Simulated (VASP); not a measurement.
All values below come from PBE GGA, VASP's PBE PAW potentials (set 64) (plane waves; VASP).

The input files of a VASP run:

POSCAR:
```
HgPd
3.061390
  1.0000000000   0.0000000000   0.0000000000
  0.0000000000   1.0000000000   0.0000000000
  0.0000000000   0.0000000000   1.2330248678
Hg Pd
1 1
Direct
  0.0000000000   0.0000000000   0.0000000000
  0.5000000000   0.5000000000   0.5000000000
```

KPOINTS:
```
K-points
0
Gamma
  11 11 9
0 0 0
```

INCAR:
```
! general
SYSTEM  = HgPd
PREC    = Accurate
ENCUT   = 625
LREAL   = .FALSE.
LASPH   = .TRUE.

! electronic loop
EDIFF   = 1E-6
NELM    = 100
ALGO    = Normal
LMAXMIX = 6

! smearing
ISMEAR  = 1
SIGMA   = 0.1

! functional
GGA     = PE

! ions
ISIF    = 2

! output
LWAVE   = .FALSE.
LCHARG  = .FALSE.
```

POTCAR, in this order: Hg Pd (PBE.64 set). Program: vasp_std.

Problem. Estimate the energy per atom (σ→0), pressure.

Solution. 
```yaml
energy per atom (σ→0): -2.851 eV/atom
pressure: 2.95 GPa
```

File OSZICAR:
```
...
DAV:   6    -0.574287642411E+01    0.28268E+00   -0.82957E-01  3726   0.155E+01    0.689E+00
DAV:   7    -0.571251211835E+01    0.30364E-01   -0.20543E-01  3269   0.485E+00    0.328E+00
DAV:   8    -0.570255181073E+01    0.99603E-02   -0.33805E-02  3619   0.247E+00    0.111E+00
DAV:   9    -0.570174199618E+01    0.80981E-03   -0.58799E-03  3416   0.121E+00    0.114E-01
DAV:  10    -0.570173090437E+01    0.11092E-04   -0.16754E-04  3710   0.116E-01    0.564E-02
DAV:  11    -0.570174212205E+01   -0.11218E-04   -0.28230E-05  3430   0.653E-02    0.550E-03
DAV:  12    -0.570174204698E+01    0.75070E-07   -0.18356E-06  2574   0.210E-02
   1 F= -.57017420E+01 E0= -.57015679E+01  d E =-.522334E-03
```

The structure comes from a computed database's HgPd entry (P4/mmm); how it stands against other phases isn't given here. The cell was not relaxed at this level. The run is one of a series of settings (ENCUT = 625 against the base run), some of them coarse on purpose.
